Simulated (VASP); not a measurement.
# VASP on AlCl2: levels and jobs varied

How do the results for AlCl2 move with the method? The steps: rough relaxation of the start cell, second relaxation, reference run, total and projected DOS (PBEsol + D4, atoms displaced), total energy, forces and stress (SCAN + D4, through ASE) and relaxing cell and atoms (r2SCAN + rVV10, through ASE). The cell is generated by rule, not measured, and may not be a known phase.

Main program and level: VASP 6.6.1; PBE; plane waves and PAW (Al, Cl), in the first sound run; inputs show where later runs differ.

This is a report of a sequence of runs, with most program output left out.

## Step 1: Set-up

Before any relaxation, the start is as follows. It takes space group I4/mmm (No. 139, tetragonal). The conventional cell has a = 4.553 Å, b = 4.553 Å, c = 7.131 Å, α = 90.00°, β = 90.00°, γ = 90.00°. Al has 2 Cl at 1.71 Å nearest. Nearest to Cl lie 1 Al at 1.71 Å. Farther neighbours and most contacts between anions are not listed.

## Step 2: Rough relaxation of the start cell

The start is only an estimate, so a cheap relaxation brings it near a minimum before any careful run. PBE, the usual starting point, adds the gradient of the density.

INCAR reads:

```
SYSTEM = AlCl2
PREC = Normal
ENCUT = 400
EDIFF = 1E-05
NELM = 60
ISMEAR = -1
SIGMA = 0.05
LREAL = .FALSE.
ALGO = Fast
GGA = PE
NBANDS = 14
LORBIT = 11
LWAVE = .FALSE.
LCHARG = .FALSE.
IBRION = 2
NSW = 40
ISIF = 3
EDIFFG = -0.04
```

POSCAR reads:

```
AlCl2
1.0
   -2.2765565700      2.2765565700      3.5654746100
    2.2765565700     -2.2765565700      3.5654746100
    2.2765565700      2.2765565700     -3.5654746100
Al Cl
1 2
Direct
    0.5000000000      0.5000000000      0.0000000000
    0.7395361100      0.7395361100      0.0000000000
    0.2604638900      0.2604638900      0.0000000000
```

KPOINTS reads:

```
Automatic mesh
0
Gamma
5 5 5
0 0 0
```

The projector-augmented-wave data sets are Al and Cl (PBE family, release 64).

Command:

```sh
$ mpirun -np 1 vasp_std
```

Run time: 52 s. Hardware: 1 MPI rank of AMD EPYC 9R14 (Zen 4), shared host; peak memory 0.11 GiB.

This run has no spin polarisation. Its electron count is odd, so without a moment it is a metal by construction. The k-mesh is coarse for a metal. This relaxation is a rough one on cheap settings, only to bring the start near its minimum. After so large a change of volume the plane waves of the start cell no longer fit, so the final stress carries a basis-set error. The run keeps the 16 symmetry operations of its start, so it cannot find a distortion of lower symmetry.

The steps of the relaxation:

```
step  energy less that of the first step (eV)  largest force (eV/Å)  pressure (GPa)  volume (Å³)
   1                                   0.0000               15.0039           40.09        73.92
   2                                  -0.4545                0.4064           -7.91       143.86
   3                                  -1.3500                0.4102           -6.68       132.27
   4                                  -1.8079                0.2782           -6.05       125.10
   5                                  -3.5777                0.3194           -5.58        98.96
   6                                  -4.7299                0.3428           -1.49        86.30
   7                                  -4.8259                0.6748            4.32        80.07
   8                                  -4.8706                0.1779            1.89        82.45
   9                                  -4.8713                0.2391            2.21        82.14
  10                                  -4.9702                0.1359            1.59        86.01
  11                                  -5.1252                0.0491            0.44        97.99
  12                                  -5.0808                0.1486           -0.36       123.31
  13                                  -5.1537                0.0738            0.11       106.97
  14                                  -5.1538                0.0777            0.05       107.82
  15                                  -5.1548                0.0568            0.13       108.19
  16                                  -5.1559                0.0443            0.21       109.32
  17                                  -5.1562                0.0394            0.20       109.49
  18                                  -5.1568                0.0191            0.12       110.02
  19                                  -5.1570                0.0013           -0.08       111.06
```

```
     cell as run  before   after   change
           a (Å)   4.804   5.401  +12.4 %
           b (Å)   4.804   5.401  +12.4 %
           c (Å)   4.804   5.401  +12.4 %
           α (°)  123.43  120.18   -2.6 %
           β (°)  123.43  120.18   -2.6 %
           γ (°)   84.16   89.68   +6.6 %
volume (Å³/atom)   24.64   37.02  +50.3 %
```

The atoms that moved most (Å, as changes of fractional coordinates times the final cell):

```
atom     dx     dy      dz  length
 Cl2  0.000  0.000   0.362   0.362
 Cl3  0.000  0.000  -0.362   0.362
```

Final coordinates:

```xyz
3
Lattice="-2.6927 2.6927 3.8293 2.6927 -2.6927 3.8293 2.6927 2.6927 -3.8293" Properties=species:S:1:pos:R:3 pbc="T T T"
Al    0.0000    0.0000    3.8293
Cl    0.0000    0.0000    6.0258
Cl    0.0000    0.0000    1.6329
```

This step gave:

* electrons: 17
* bands: 14
* irreducible k-points: 18
* symmetry operations: 16
* free energy (TOTEN): -8.820 eV
* energy at zero smearing: -8.811 eV
* Fermi energy: 1.069 eV
* pressure: -0.08165 GPa
* metallic: yes
* SCF cycles over all ionic steps: 161

It ends with a largest force of 0.001 eV/Å and a pressure of -0.08 GPa.

## Step 3: Second relaxation

A relaxation keeps the plane waves of the cell it began with, so it is repeated from the new cell, on a basis made for it. The mesh changes with the cell too.

INCAR is that of step 2.

POSCAR reads:

```
AlCl2
1.0
   -2.6927323665      2.6927323665      3.8293346016
    2.6927323665     -2.6927323665      3.8293346016
    2.6927323665      2.6927323665     -3.8293346016
Al Cl
1 2
Direct
    0.5000000000      0.5000000000      0.0000000000
    0.7867909829      0.7867909829      0.0000000000
    0.2132090171      0.2132090171      0.0000000000
```

KPOINTS reads:

```
Automatic mesh
0
Gamma
4 4 4
0 0 0
```

Command:

```sh
$ mpirun -np 1 vasp_std
```

Wall time 28 s (1 MPI rank); peak memory 0.12 GiB.

The steps of the relaxation:

```
step  energy less that of the first step (eV)  largest force (eV/Å)  pressure (GPa)  volume (Å³)
   1                                   0.0000                0.0045            0.15       111.06
   2                                  -0.0009                0.0015            0.17       111.62
   3                                  -0.0033                0.0194            0.19       113.32
   4                                  -0.0061                0.0506            0.23       116.73
   5                                  -0.0053                0.1288            0.32       123.69
   6                                  -0.0066                0.0940            0.24       120.23
   7                                  -0.0071                0.0705            0.21       120.72
   8                                  -0.0079                0.0199            0.04       122.20
   9                                  -0.0080                0.0093            0.07       122.41
  10                                  -0.0080                0.0047            0.01       122.83
```

```
conventional cell, symmetrised  before  after   change
                         a (Å)   5.385  5.669   +5.3 %
                         b (Å)   5.385  5.669   +5.3 %
                         c (Å)   7.659  7.643   -0.2 %
              volume (Å³/atom)   37.02  40.94  +10.6 %
```

Final coordinates:

```xyz
3
Lattice="-2.8347 2.8347 3.8214 2.8347 -2.8347 3.8214 2.8347 2.8347 -3.8214" Properties=species:S:1:pos:R:3 pbc="T T T"
Al    0.0000    0.0000    3.8214
Cl    0.0000    0.0000    6.0116
Cl    0.0000    0.0000    1.6312
```

This step gave:

```
irreducible k-points            : 13
free energy (TOTEN)             : -8.844 eV
energy at zero smearing         : -8.832 eV
Fermi energy                    : 0.5573 eV
pressure                        : 0.008408 GPa
SCF cycles over all ionic steps : 70
```

It ends with a largest force of 0.005 eV/Å and a pressure of 0.01 GPa.

## Step 4: Reference run

A single point gives energy, forces and stress at these settings.

INCAR reads:

```
SYSTEM = AlCl2
PREC = Accurate
ENCUT = 400
EDIFF = 1E-06
NELM = 100
ISMEAR = -1
SIGMA = 0.05
LREAL = .FALSE.
ALGO = Normal
GGA = PE
NBANDS = 14
LORBIT = 11
LWAVE = .FALSE.
LCHARG = .FALSE.
ISIF = 2
```

POSCAR reads:

```
AlCl2
1.0
   -2.8347105644      2.8347105644      3.8213702069
    2.8347105644     -2.8347105644      3.8213702069
    2.8347105644      2.8347105644     -3.8213702069
Al Cl
1 2
Direct
    0.5000000000      0.5000000000      0.0000000000
    0.7865735095      0.7865735095      0.0000000000
    0.2134264905      0.2134264905      0.0000000000
```

KPOINTS reads:

```
Automatic mesh
0
Gamma
5 5 5
0 0 0
```

Command:

```sh
$ mpirun -np 1 vasp_std
```

Elapsed: 15 s, on 1 MPI rank; peak memory 0.17 GiB.

Numbers from this step:

* SCF cycles: 14
* irreducible k-points: 18
* free energy (TOTEN): -8.849 eV
* energy at zero smearing: -8.839 eV
* Fermi energy: 0.5453 eV
* pressure: -0.01686 GPa

The pressure is -0.02 GPa and the largest force 0.002 eV/Å.

## Step 5: Total and projected DOS (PBEsol + D4, atoms displaced)

This step: PBEsol with D4; plane waves and PAW (Al, Cl); invented cell (VASP 6.6.1).

Here the states are counted by energy and projected on the atoms. The mesh is finer than in the run before. PBEsol restores the gradient expansion of exchange and is tuned for the cells of solids. A dispersion term adds the long-range attraction that semilocal functionals lack. D4 lets the coefficients depend on atomic charges too.

INCAR reads:

```
SYSTEM = AlCl2
PREC = Accurate
ENCUT = 400
EDIFF = 1E-06
NELM = 100
ISMEAR = -5
SIGMA = 0.1
LREAL = .FALSE.
ALGO = Normal
GGA = PS
IVDW = 13
NBANDS = 21
LORBIT = 11
LWAVE = .FALSE.
LCHARG = .FALSE.
NEDOS = 2001
```

POSCAR reads:

```
AlCl2
1.0
   -2.8347105644      2.8347105644      3.8213702069
    2.8347105644     -2.8347105644      3.8213702069
    2.8347105644      2.8347105644     -3.8213702069
Al Cl
1 2
Direct
    0.4855040000      0.4884830000     -0.0014790000
    0.8039910000      0.7936630000      0.0136520000
    0.2295960000      0.2219950000      0.0100180000
```

KPOINTS reads:

```
Automatic mesh
0
Gamma
6 6 7
0 0 0
```

Command:

```sh
$ mpirun -np 1 vasp_std
```

It took 2.4 min on 1 MPI rank; peak memory 0.28 GiB.

The PAW data sets were made with PBE, which is usual practice but a small mismatch for other functionals. With tetrahedra the forces and stress of a metal are not exact derivatives of the energy.

This step gave:

| Quantity | Value |
| --- | --- |
| SCF cycles | 15 |
| bands | 21 |
| irreducible k-points | 128 |
| symmetry operations | 1 |
| free energy (TOTEN) | -9.344 eV |
| Fermi energy | 0.5092 eV |
| pressure | -0.2689 GPa |
| DOS at the Fermi level | 3.023 states/eV/cell |

The density of states has structure finer than the step of the table below, so its rows give means over 0.5 eV, whole bins alone (the curve runs from -12.0 to 7.39 eV). Peaks (eV: height): total -6.59: 6.12, -4.39: 21.0, -3.47: 17.5, 0.17: 4.54, 2.18: 5.16, 6.54: 6.18; Cl p -6.59: 2.74, -4.39: 12.4, -3.47: 10.8.

States under -12.0 eV and over 7.4 eV are left out. Table of density of states by energy, zero at the Fermi level; means over each step; values in states/eV/cell:

```
energy (eV)    total     Cl p
       -7.5        0        0
       -7.0     1.63    0.700
       -6.5     2.43     1.08
       -6.0        0        0
       -5.5    0.920    0.464
       -5.0     3.08     1.64
       -4.5     7.90     4.53
       -4.0        0        0
       -3.5     7.85     4.86
       -3.0  0.00478  0.00314
       -2.5        0        0
       -2.0        0        0
       -1.5        0        0
       -1.0   0.0997   0.0199
       -0.5    0.774    0.180
        0.0     2.99    0.835
        0.5    0.138   0.0417
        1.0    0.150  0.00527
        1.5     2.56    0.180
        2.0     3.46    0.337
        2.5     1.81    0.213
        3.0        0        0
        3.5        0        0
        4.0   0.0940   4.1e-4
        4.5    0.720   0.0170
        5.0     2.07   0.0690
        5.5     2.58   0.0814
        6.0     2.35   0.0858
        6.5     3.64    0.161
        7.0     3.37    0.132
```

Force by atom:

```
atom  x (eV/Å)  y (eV/Å)  z (eV/Å)  size
 Al1     -0.01     -0.16      2.30  2.30
 Cl2      0.00      0.04     -0.74  0.74
 Cl3      0.01      0.12     -1.56  1.57
```

## Step 6: Total energy, forces and stress (SCAN + D4, through ASE)

This step: SCAN with D4; plane waves and PAW (Al, Cl); invented cell (VASP 6.6.1).

System of this step: AlCl2. It takes space group I4/mmm (No. 139, tetragonal). The conventional cell has a = 5.669 Å, b = 5.669 Å, c = 7.643 Å, α = 90.00°, β = 90.00°, γ = 90.00°. Al has 2 Cl at 2.19 Å nearest. Cl has 1 Al at 2.19 Å nearest. Farther neighbours and most contacts between anions are not listed.

A single point gives energy, forces and stress at these settings. SCAN adds the kinetic-energy density; it is numerically more delicate than r2SCAN.

run.py reads:

```python
import numpy as np
from ase.calculators.vasp import Vasp
from ase.io import read
from ase.dft.bandgap import bandgap

atoms = read('AlCl2.cif')

calc = Vasp(
    xc='scan',
    pp='PBE',
    prec='Accurate',
    encut=400,
    ediff=1e-06,
    nelm=100,
    ismear=-1,
    sigma=0.1,
    lreal=False,
    algo='Normal',
    ivdw=13,
    lasph=True,
    nbands=23,
    lorbit=11,
    lwave=False,
    lcharg=False,
    isif=2,
    pp_version='64',
    setups={'Al': '', 'Cl': ''},
    kpts=(4, 4, 3),
    gamma=True,
    txt='vasp.out',
)
atoms.calc = calc

print("energy (eV):", round(atoms.get_potential_energy(), 6))
print("Fermi level (eV):", round(calc.get_fermi_level(), 4))
print("forces (eV/A):")
print(np.round(atoms.get_forces(), 4))
print("stress (GPa, Voigt, tension positive):", np.round(atoms.get_stress() * 160.21766, 3))
gap, p1, p2 = bandgap(calc, direct=False)
print("gap on the mesh (eV):", round(gap, 4))
```

AlCl2.cif reads:

```cif
data_AlCl2
_cell_length_a 5.66942113
_cell_length_b 5.66942113
_cell_length_c 7.64274041
_cell_angle_alpha 90.00000000
_cell_angle_beta 90.00000000
_cell_angle_gamma 90.00000000
_space_group_name_H-M_alt 'I4/mmm'
_space_group_name_Hall '-I 4 2'
_space_group_IT_number 139
loop_
_space_group_symop_operation_xyz
'x,y,z'
'-x,-y,-z'
'-y,x,z'
'y,-x,-z'
'-x,-y,z'
'x,y,-z'
'y,-x,z'
'-y,x,-z'
'x,-y,-z'
'-x,y,z'
'-y,-x,-z'
'y,x,z'
'-x,y,-z'
'x,-y,z'
'y,x,-z'
'-y,-x,z'
'x+1/2,y+1/2,z+1/2'
'-x+1/2,-y+1/2,-z+1/2'
'-y+1/2,x+1/2,z+1/2'
'y+1/2,-x+1/2,-z+1/2'
'-x+1/2,-y+1/2,z+1/2'
'x+1/2,y+1/2,-z+1/2'
'y+1/2,-x+1/2,z+1/2'
'-y+1/2,x+1/2,-z+1/2'
'x+1/2,-y+1/2,-z+1/2'
'-x+1/2,y+1/2,z+1/2'
'-y+1/2,-x+1/2,-z+1/2'
'y+1/2,x+1/2,z+1/2'
'-x+1/2,y+1/2,-z+1/2'
'x+1/2,-y+1/2,z+1/2'
'y+1/2,x+1/2,-z+1/2'
'-y+1/2,-x+1/2,z+1/2'
loop_
_atom_site_label
_atom_site_type_symbol
_atom_site_symmetry_multiplicity
_atom_site_Wyckoff_symbol
_atom_site_fract_x
_atom_site_fract_y
_atom_site_fract_z
_atom_site_occupancy
Al1 Al 2 b 0.0000000000 0.0000000000 0.5000000000 1
Cl1 Cl 4 e 0.0000000000 0.0000000000 0.7865735095 1
```

Command:

```sh
$ export ASE_VASP_COMMAND="mpirun -np 1 vasp_std"
$ python run.py
```

The job ended after 2.1 min (1 MPI rank; peak memory 0.26 GiB).

This step gave:

```yaml
scf_cycles: 14
electrons: 34
bands: 23
irreducible_k_points: 12
symmetry_operations: 16
free_energy_toten: -50.6196 eV
energy_at_zero_smearing: -50.5519 eV
fermi_energy: 0.4909 eV
pressure: -1.149 GPa
```

Force by atom:

```
atom  x (eV/Å)  y (eV/Å)  z (eV/Å)   size
 Al1     0.000     0.000     0.000  0.000
 Al2     0.000     0.000     0.000  0.000
 Cl3     0.000     0.000    -0.251  0.251
 Cl4     0.000     0.000     0.251  0.251
 Cl5     0.000     0.000    -0.251  0.251
 Cl6     0.000     0.000     0.251  0.251
```

The pressure is -1.15 GPa and the largest force 0.251 eV/Å, so the cell is not at a minimum at these settings.

(Continued in part 2 of 2.)

[Lines on the potential files, build, host, timing and source positions are cut from VASP's logs without a mark.]

[Logs are printed without paths, hosts, clocks, repeated set-up lines and the standing remarks that a program may print on its own settings, such as how far it seeks lower states.]

[Hosts, paths, dates, database ids (printed as entryN), source tags and the programs' standing remarks are cut or masked in the printed files.]

[A measured line is paired with the nearest computed mode of its activity, which favours agreement.]

[In band tables of VASP the shares of atoms and orbitals are scaled to a sum of 1 inside the atoms' spheres.]
